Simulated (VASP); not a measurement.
The cell holds one CdS (zinc blende) (110) slab, with vacuum along c, ions free to move until forces fall under 0.03 eV/Å, no reconstruction beyond this cell, dipole correction on. Ionisation potential and electron affinity count from the cell's own band edges, surface states included.

Data:

```yaml
crystal:
  lattice:
    - [5.93677, 0.00000, 0.00000]
    - [0.00000, 4.19793, 0.00000]
    - [0.00000, 0.00000, 27.89475]
  atoms:
    - { symbol: Cd, position: [0.94747, 0.00000, 0.67169] }
    - { symbol: Cd, position: [0.51383, 0.50000, 0.61790] }
    - { symbol: Cd, position: [0.01429, 0.00000, 0.53489] }
    - { symbol: Cd, position: [0.51429, 0.50000, 0.46511] }
    - { symbol: Cd, position: [0.01383, 0.00000, 0.38210] }
    - { symbol: Cd, position: [0.44747, 0.50000, 0.32831] }
    - { symbol: S, position: [0.26400, 0.00000, 0.61150] }
    - { symbol: S, position: [0.74869, 0.50000, 0.69413] }
    - { symbol: S, position: [0.26172, 0.00000, 0.46003] }
    - { symbol: S, position: [0.76172, 0.50000, 0.53997] }
    - { symbol: S, position: [0.24869, 0.00000, 0.30587] }
    - { symbol: S, position: [0.76400, 0.50000, 0.38850] }
```

Calculation: PBE GGA, VASP's PBE PAW potentials (set 64) (plane waves; VASP). Settings: 400 eV cut-off, 4×5×1 Γ-centred mesh, Gaussian smearing of 0.050 eV, potentials Cd S.

Slab and bulk use different k-meshes, so the surface energy is good to a few per cent at best.

Task: Predict its surface energy, ionisation potential, electron affinity, band gap (on the k-mesh).

Result: 
```yaml
surface_energy: 0.35 J/m²
ionisation_potential: 6.00 eV
electron_affinity: 4.53 eV
band gap (on the k-mesh): 1.47 eV
```

The cell is a thin slab with vacuum, built from CdS (zinc blende, a metastable form; wurtzite is the usual one): (110) face.
